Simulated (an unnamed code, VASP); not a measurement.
# Cross-check of Cu3W10 (Cu(111) on W(110), film 0.0 A thick) between VASP and the unnamed code, part 2 of 3

Wanted: the spread between two codes on one cell, functional and k mesh. The cell is taken from a series of runs on this material, whose earlier steps may have relaxed, scaled, displaced or heated it; both programs get it as it stands.

VASP 6.6.1 and the unnamed code.

So far: Starting point; the unnamed code: single point, PBE, pair 1.

### Step 3. VASP: single point, PBE, pair 1

Level of this step: PBE; plane waves and PAW (W, Cu) (VASP).

The same cell, functional, mesh and smearing now go to VASP, with its own data sets.

Lines of VASP's logs that name or quote its potential files are left out.

INCAR

```
SYSTEM = Cu3W10
PREC = Accurate
ENCUT = 520
EDIFF = 1E-06
NELM = 120
ISMEAR = -1
SIGMA = 0.1
LREAL = .FALSE.
ALGO = Normal
GGA = PE
NBANDS = 112
LASPH = .TRUE.
LORBIT = 11
LWAVE = .FALSE.
LCHARG = .FALSE.
ISIF = 2
GGA_COMPAT = .FALSE.
KPAR = 4
```

POSCAR

```
Cu3W10
1.0
    5.2817200000      0.0000000000      0.0000000000
   -1.4404700000      6.7904400000      0.0000000000
    0.0000000000      0.0000000000     22.9564100000
W Cu
20 6
Direct
    0.8056600000      0.5982000000      0.3044700000
    0.4966300000      0.5025500000      0.4010300000
    0.7967600000      0.5988700000      0.4997900000
    0.4971200000      0.5029900000      0.5965900000
    0.5984700000      0.1988700000      0.3059100000
    0.2957000000      0.0994900000      0.4022700000
    0.5952600000      0.1991100000      0.5005800000
    0.2972000000      0.0992700000      0.6027600000
    0.4028600000      0.7979900000      0.3048200000
    0.0962400000      0.6992100000      0.4034900000
    0.3974800000      0.8006400000      0.5010000000
    0.0954000000      0.6951700000      0.5968600000
    0.1959600000      0.4006900000      0.3063700000
    0.9026600000      0.2994300000      0.4022600000
    0.1981000000      0.3984800000      0.5007000000
    0.8923200000      0.2994000000      0.5954300000
    0.0009500000      0.0018200000      0.3051900000
    0.6977500000      0.8966300000      0.4027300000
    0.9996400000      0.0001700000      0.5010700000
    0.7019900000      0.9001700000      0.5955500000
    0.4273600000      0.7783400000      0.8388000000
    0.3000500000      0.1037500000      0.8659700000
    0.6687200000      0.4296100000      0.8487600000
    0.9335100000      0.7827700000      0.8489800000
    0.7963600000      0.1032900000      0.8468900000
    0.1692100000      0.4238000000      0.8388000000
```

KPOINTS

```
Automatic mesh
0
Gamma
4 3 1
0 0 0
```

Potentials, in the order of the species: W and Cu (PBE family, release 64).

The run is started by

```bash
$ mpirun -np 4 vasp_std
```

Numbers of over 12 decimals in the logs are rounded to 6 here.

Log:

```text
[banner, memory and clock lines left out]
running    4 mpi-ranks, on    1 nodes
 distrk:  each k-point on    1 cores,    4 groups
 distr:  one band on    1 cores,    1 groups

 POSCAR found type information on POSCAR W Cu
 POSCAR found :  2 types and      26 ions
|                                                                             |
|               ----> ADVICE to this user running VASP <----                  |
|                                                                             |
|     You have a (more or less) 'large supercell' and for larger cells it     |
|     might be more efficient to use real-space projection operators.         |
|     Therefore, try LREAL= Auto in the INCAR file.                           |
|     Mind: For very accurate calculation, you might also keep the            |
|     reciprocal projection scheme (i.e. LREAL=.FALSE.).                      |
|                                                                             |

 LDA part: xc-table for (Slater+PW92), standard interpolation
 POSCAR, INCAR and KPOINTS ok, starting setup
 FFT: planning ... GRIDC
 FFT: planning ... GRID_SOFT
 FFT: planning ... GRID
 WAVECAR not read
 entering main loop
       N       E                     dE             d eps       ncg     rms          rms(c)
DAV:   1     0.146180607857E+04    0.14618E+04   -0.70402E+04  1568   0.153E+03
DAV:   2     0.446416819685E+02   -0.14172E+04   -0.13122E+04  1664   0.380E+02
DAV:   3    -0.244722892104E+03   -0.28936E+03   -0.26788E+03  2704   0.179E+02
DAV:   4    -0.281930829315E+03   -0.37208E+02   -0.34342E+02  2672   0.659E+01
DAV:   5    -0.285578008566E+03   -0.36472E+01   -0.33877E+01  2976   0.188E+01    0.917E+01
DAV:   6    -0.665003243912E+03   -0.37943E+03   -0.33503E+03  3040   0.262E+02    0.758E+01
DAV:   7    -0.262179496978E+03    0.40282E+03   -0.80936E+03  2680   0.293E+02    0.487E+01
DAV:   8    -0.317481614866E+03   -0.55302E+02   -0.16079E+03  2712   0.163E+02    0.718E+01
DAV:   9    -0.280413207000E+03    0.37068E+02   -0.67739E+02  2880   0.187E+02    0.610E+01
DAV:  10    -0.285088934635E+03   -0.46757E+01   -0.38346E+02  2656   0.952E+01    0.303E+01
DAV:  11    -0.278820780376E+03    0.62682E+01   -0.79548E+01  2792   0.332E+01    0.230E+01
DAV:  12    -0.277710546104E+03    0.11102E+01   -0.16930E+01  2264   0.167E+01    0.206E+01
DAV:  13    -0.268828307117E+03    0.88822E+01   -0.10585E+01  2456   0.164E+01    0.155E+01
DAV:  14    -0.266871801526E+03    0.19565E+01   -0.29879E+00  2360   0.104E+01    0.126E+01
[...]
DAV:  28    -0.262425135326E+03   -0.17272E-03   -0.54661E-04  2280   0.209E-01    0.949E-02
DAV:  29    -0.262424953983E+03    0.18134E-03   -0.46292E-04  2344   0.286E-01    0.359E-02
DAV:  30    -0.262425233114E+03   -0.27913E-03   -0.31527E-04  2280   0.107E-01    0.250E-02
DAV:  31    -0.262425321790E+03   -0.88676E-04   -0.41903E-05  2176   0.544E-02    0.279E-02
DAV:  32    -0.262425407375E+03   -0.85585E-04   -0.10933E-04  2344   0.824E-02    0.195E-02
DAV:  33    -0.262425440745E+03   -0.33370E-04   -0.88126E-05  2160   0.819E-02    0.208E-02
DAV:  34    -0.262425443378E+03   -0.26332E-05   -0.50866E-05  2176   0.717E-02    0.922E-03
DAV:  35    -0.262425443350E+03    0.28302E-07   -0.73311E-06  1960   0.225E-02
   1 F= -.26242544E+03 E0= -.26214789E+03  d E =-.555111E+00
```

Parts of OUTCAR (step 3):

```text
ion  position               nearest neighbor table
   1  0.806  0.598  0.304-  13 2.70  10 2.75   2 2.75   5 2.76   9 2.77  17 2.78  14 3.17   9 3.17
                            18 3.19  13 3.23
   2  0.497  0.503  0.401-  13 2.70  18 2.72  10 2.75   1 2.75   3 2.77   6 2.78  15 2.79  14 2.80
                             9 3.12   5 3.16  14 3.16  10 3.18  11 3.21   7 3.22
   3  0.797  0.599  0.500-  10 2.72   4 2.73  12 2.73   7 2.76  11 2.76  15 2.77   2 2.77  19 2.77
                            16 3.14  20 3.15  18 3.16  15 3.18  14 3.18  11 3.19
   4  0.497  0.503  0.597-  15 2.72   3 2.73  12 2.73  20 2.74  16 2.75   8 2.79  11 3.13  12 3.16
                             7 3.17  16 3.21
   5  0.598  0.199  0.306-   6 2.73  14 2.74  17 2.76   9 2.76   1 2.76  13 2.78   2 3.16  17 3.17
                            18 3.17  13 3.18
   6  0.296  0.099  0.402-  17 2.72  14 2.73   5 2.73  10 2.76  19 2.76   7 2.76   2 2.78  18 2.78
                            13 3.15  18 3.18  15 3.18  11 3.19   9 3.19  14 3.22
   7  0.595  0.199  0.501-  16 2.69  15 2.74  11 2.75   3 2.76   6 2.76  19 2.77  14 2.78   8 2.83
                            20 3.14  19 3.16   4 3.17  18 3.20  15 3.20   2 3.22
   8  0.297  0.099  0.603-  20 2.78   4 2.79  16 2.79  12 2.79  19 2.82   7 2.83  20 3.17  16 3.17
                            11 3.24  15 3.24
   9  0.403  0.798  0.305-  18 2.74  13 2.75   5 2.76   1 2.77  17 2.78  10 2.79   2 3.12   1 3.17
                            17 3.18   6 3.19
  10  0.096  0.699  0.403-   3 2.72  18 2.74   2 2.75   1 2.75  14 2.75  11 2.75   6 2.76   9 2.79
                            13 3.16  19 3.18  15 3.18   2 3.18  18 3.19  17 3.19
  11  0.397  0.801  0.501-  20 2.70  12 2.73  19 2.75   7 2.75  10 2.75  18 2.76   3 2.76  15 2.77
                             4 3.13   3 3.19   6 3.19  19 3.19   2 3.21   8 3.24
  12  0.095  0.695  0.597-  11 2.73   4 2.73   3 2.73  16 2.73  20 2.75   8 2.79  15 3.14   4 3.16
                            19 3.17  20 3.22
  13  0.196  0.401  0.306-   2 2.70  14 2.70   1 2.70  17 2.75   9 2.75   5 2.78   6 3.15  10 3.16
                             5 3.18   1 3.23
  14  0.903  0.299  0.402-  13 2.70   6 2.73   5 2.74  15 2.75  10 2.75  18 2.78   7 2.78   2 2.80
                            17 3.15   2 3.16   1 3.17   3 3.18  19 3.19   6 3.22
  15  0.198  0.398  0.501-  16 2.71   4 2.72   7 2.74  19 2.75  14 2.75   3 2.77  11 2.77   2 2.79
                            12 3.14  10 3.18   3 3.18   6 3.18   7 3.20   8 3.24
  16  0.892  0.299  0.595-   7 2.69  15 2.71  12 2.73  20 2.74   4 2.75   8 2.79  19 3.13   3 3.14
                             8 3.17   4 3.21
  17  0.001  0.002  0.305-   6 2.72  13 2.75   5 2.76  18 2.76   1 2.78   9 2.78  14 3.15   5 3.17
                             9 3.18  10 3.19
  18  0.698  0.897  0.403-   2 2.72   9 2.74  10 2.74  11 2.76  17 2.76  19 2.77   6 2.78  14 2.78
                             3 3.16   5 3.17   6 3.18  10 3.19   1 3.19   7 3.20
  19  1.000  0.000  0.501-  20 2.68  15 2.75  11 2.75   6 2.76   3 2.77  18 2.77   7 2.77   8 2.82
                            16 3.13   7 3.16  12 3.17  10 3.18  14 3.19  11 3.19
  20  0.702  0.900  0.596-  19 2.68  11 2.70  16 2.74   4 2.74  12 2.75   8 2.78   7 3.14   3 3.15
                             8 3.17  12 3.22
  21  0.427  0.778  0.839-  26 2.55  22 2.56  24 2.63  25 2.66  24 2.68
  22  0.300  0.104  0.866-  26 2.54  21 2.56  25 2.66  24 2.66  23 2.69  25 2.70
  23  0.669  0.430  0.849-  25 2.49  24 2.56  26 2.64  26 2.66  22 2.69
  24  0.934  0.783  0.849-  25 2.48  23 2.56  21 2.63  22 2.66  21 2.68
  25  0.796  0.103  0.847-  24 2.48  23 2.49  26 2.65  22 2.66  21 2.66  22 2.70
  26  0.169  0.424  0.839-  22 2.54  21 2.55  23 2.64  25 2.65  23 2.66

  LATTYP: Found a simple monoclinic cell.
 ALAT       =     5.2817200000
 B/A-ratio  =     4.3463890551
 C/A-ratio  =     1.3142581810
 COS(beta)  =    -0.2075143596

 Subroutine GETGRP returns: Found  1 space group operations
 (whereof  1 operations were pure point group operations)

The static configuration has the point symmetry C_1 .

 Found      7 irreducible k-points:

   k-points           NKPTS =      7   k-points in BZ     NKDIM =      7   number of bands    NBANDS=    112

   dimension x,y,z NGX =    40 NGY =   54 NGZ =  180
   dimension x,y,z NGXF=    80 NGYF=  108 NGZF=  360

   ENCUT  =  520.0 eV  38.22 Ry    6.18 a.u.   9.82 12.91 42.68*2*pi/ulx,y,z

   NELECT =     186.0000    total number of electrons

 k-points in reciprocal lattice and weights: Automatic mesh
   0.00000000  0.00000000  0.00000000       0.083
   0.25000000  0.00000000  0.00000000       0.167
   0.50000000  0.00000000  0.00000000       0.083
   0.00000000  0.33333333  0.00000000       0.167
   0.25000000  0.33333333  0.00000000       0.167
   0.50000000  0.33333333  0.00000000       0.167
  -0.25000000  0.33333333  0.00000000       0.167

 average (electrostatic) potential at core
       1 -44.5989       2 -44.7302       3 -44.7249       4 -44.5742       5 -44.5923
       6 -44.7335       7 -44.7331       8 -44.7433       9 -44.6296      10 -44.7180
      11 -44.7098      12 -44.5697      13 -44.5428      14 -44.7216      15 -44.7089
      16 -44.5468      17 -44.6137      18 -44.7292      19 -44.7276      20 -44.5434
      21 -68.9223      22 -68.9846      23 -68.9398      24 -68.9463      25 -68.9976
      26 -68.9251

 E-fermi :   1.1312

 k-point     1 :       0.0000    0.0000    0.0000
  band No.  band energies     occupation
    ...
     92       0.6434      1.98490
     93       0.6838      1.97745
     94       0.7767      1.94387
     95       1.1173      1.06948
     96       1.1697      0.80989
     97       1.4651      0.06853
     98       1.5049      0.04654
     99       1.5393      0.03321
    100       1.5629      0.02634
    101       1.6766      0.00853
    ...

 k-point     2 :       0.2500    0.0000    0.0000
  band No.  band energies     occupation
    ...
     92       0.7980      1.93100
     93       1.0504      1.38351
     94       1.0567      1.35616
     95       1.1603      0.85571
     96       1.2334      0.52943
     97       1.4002      0.12711
     98       1.4242      0.10142
     99       1.6264      0.01403
    100       1.6578      0.01027
    101       1.7773      0.00312
    ...

 k-point     3 :       0.5000    0.0000    0.0000
  band No.  band energies     occupation
    ...
     86       0.6298      1.98680
     87       0.8772      1.85382
     88       0.8896      1.83612
     89       1.2123      0.61520
     90       1.2337      0.52813
     91       1.2669      0.40947
     92       1.2898      0.33977
     93       1.3500      0.20168
     94       1.3667      0.17329
     95       1.6037      0.01758
    ...

  Total      -43.9520936    -37.2417720    -16.1798650     -3.6491900     -0.1872353      0.4263471
  in kB      -85.5289000    -72.4709003    -31.4853274     -7.1011681     -0.3643519      0.8296532
  external PRESSURE =     -63.1617092 kB  Pullay stress =       0.0000000 kB

  energy-cutoff  :      520.00
  volume of cell :      823.34
      direct lattice vectors                 reciprocal lattice vectors
     5.281720000  0.000000000  0.000000000     0.189332263  0.040163442  0.000000000
    -1.440470000  6.790440000  0.000000000     0.000000000  0.147265862  0.000000000
     0.000000000  0.000000000 22.956410000     0.000000000  0.000000000  0.043560818

 POSITION                                       TOTAL-FORCE (eV/Angst)
 -----------------------------------------------------------------------------------
      3.39358      4.06204      6.98954        -0.366881      0.175852      0.846285
      1.89915      3.41254      9.20621         0.292053     -0.314890     -0.053662
      3.34561      4.06659     11.47338         0.018312     -0.000875      0.562608
      1.90111      3.41552     13.69556         0.018005     -0.324632     -0.472162
      2.87448      1.35041      7.02260         0.055018     -0.043317      0.605342
      1.41849      0.67558      9.23468         0.349709     -0.064067     -0.475975
      2.85718      1.35204     11.49152         0.052331      0.032527      0.471417
      1.42673      0.67409     13.83721        -0.016240      0.001332     -1.876798
      0.97831      5.41870      6.99757        -0.117671      0.156711      0.760842
     -0.49888      4.74794      9.26268         0.135627      0.041750     -0.967641
      0.94608      5.43670     11.50116        -0.026450     -0.012105      0.421934
     -0.49750      4.72051     13.70176         0.006196      0.324331     -0.518884
      0.45782      2.72086      7.03316         0.278816     -0.011767      0.256117
      4.33628      2.03326      9.23445        -0.559536     -0.061297     -0.427722
      0.47231      2.70585     11.49427         0.022158      0.015996      0.431933
      4.28171      2.03306     13.66894         0.236106     -0.081676      0.005755
      0.00240      0.01236      7.00607         0.002047     -0.229727      0.770050
      2.39375      6.08851      9.24523        -0.098370      0.355812     -0.750846
      5.27957      0.00115     11.50277        -0.047549     -0.015016      0.498457
      2.41105      6.11255     13.67169        -0.232682      0.054677     -0.022879
      1.13602      5.28527     19.25584         0.303876     -0.028381      0.332930
      1.43533      0.70451     19.87956         0.001654     -0.017872     -0.685773
      2.91315      2.91724     19.48448        -0.316867      0.125243     -0.093402
      3.80298      5.31535     19.48953         0.283716     -0.185479     -0.100627
      4.05736      0.70138     19.44155         0.009808      0.020658      0.160829
      0.28325      2.87779     19.25584        -0.283185      0.086214      0.321872
 -----------------------------------------------------------------------------------
    total drift:                               -0.001140      0.000913     -0.003056

  FREE ENERGIE OF THE ION-ELECTRON SYSTEM (eV)
  ---------------------------------------------------
  free  energy   TOTEN  =      -262.4254433498 eV

  energy  without entropy=     -261.8703327893  energy(sigma->0) =     -262.14788807

 total charge
# of ion       s       p       d       tot
------------------------------------------
    1        0.670   0.530   3.989   5.190
    2        0.669   0.686   4.140   5.495
    3        0.671   0.694   4.147   5.512
    4        0.674   0.542   4.004   5.220
    5        0.669   0.537   3.986   5.192
    6        0.670   0.685   4.140   5.496
    7        0.666   0.683   4.132   5.481
    8        0.650   0.493   3.921   5.065
    9        0.666   0.530   3.969   5.164
   10        0.670   0.690   4.148   5.508
   11        0.673   0.688   4.156   5.517
   12        0.674   0.540   4.005   5.218
   13        0.682   0.549   4.025   5.255
   14        0.669   0.688   4.144   5.502
   15        0.671   0.687   4.153   5.511
   16        0.679   0.551   4.014   5.244
   17        0.668   0.534   3.977   5.179
   18        0.667   0.685   4.136   5.489
   19        0.667   0.688   4.137   5.491
   20        0.679   0.550   4.017   5.246
   21        0.429   0.159   9.221   9.809
   22        0.431   0.167   9.219   9.817
   23        0.434   0.163   9.219   9.816
   24        0.436   0.164   9.219   9.819
   25        0.442   0.183   9.211   9.836
   26        0.430   0.160   9.221   9.812
--------------------------------------------------
tot         16.007  13.225 136.652 165.883

[... 3 further parts left out ...]
```

### Step 4. Differences

Known differences besides the potentials themselves: the data sets hold 394 valence electrons in the unnamed code (on its default PAW (the set named soft_2) files) and 186 in VASP; the cutoff is 420 eV in the unnamed code and 520 eV in VASP. Total energies have different zeros and are not compared.

Forces on 10 of the 26 atoms, those with the largest forces and the largest differences (eV/Å; atoms numbered as in POSCAR):

| atom | unnamed code x, y, z | VASP x, y, z |
| --- | --- | --- |
| W1 | -0.387, 0.196, 0.668 | -0.367, 0.176, 0.846 |
| W8 | -0.016, 0.001, -1.720 | -0.016, 0.001, -1.877 |
| W9 | -0.130, 0.159, 0.590 | -0.118, 0.157, 0.761 |
| W10 | 0.151, 0.051, -0.955 | 0.136, 0.042, -0.968 |
| W13 | 0.308, -0.029, 0.051 | 0.279, -0.012, 0.256 |
| W14 | -0.597, -0.065, -0.368 | -0.560, -0.061, -0.428 |
| W16 | 0.246, -0.089, 0.208 | 0.236, -0.082, 0.006 |
| W17 | 0.001, -0.250, 0.586 | 0.002, -0.230, 0.770 |
| W18 | -0.102, 0.388, -0.714 | -0.098, 0.356, -0.751 |
| W20 | -0.244, 0.057, 0.183 | -0.233, 0.055, -0.023 |

The forces differ by 70 meV/Å r.m.s., which is 17.8 % of the r.m.s. force of 0.392 eV/Å (both taken over all components). Where the cell holds vacuum, a pressure given here is an average over it and none of the material.

(Continued in part 3 of 3.)

[Lines on the potential files, build, host, timing and source positions are cut from VASP's logs without a mark.]

[Logs are printed without paths, hosts, clocks, repeated set-up lines and the standing remarks that a program may print on its own settings, such as how far it seeks lower states.]

[Hosts, paths, dates, database ids (printed as entryN), source tags and the programs' standing remarks are cut or masked in the printed files.]

[VASP runs that did not converge can be left out without a line of their own.]
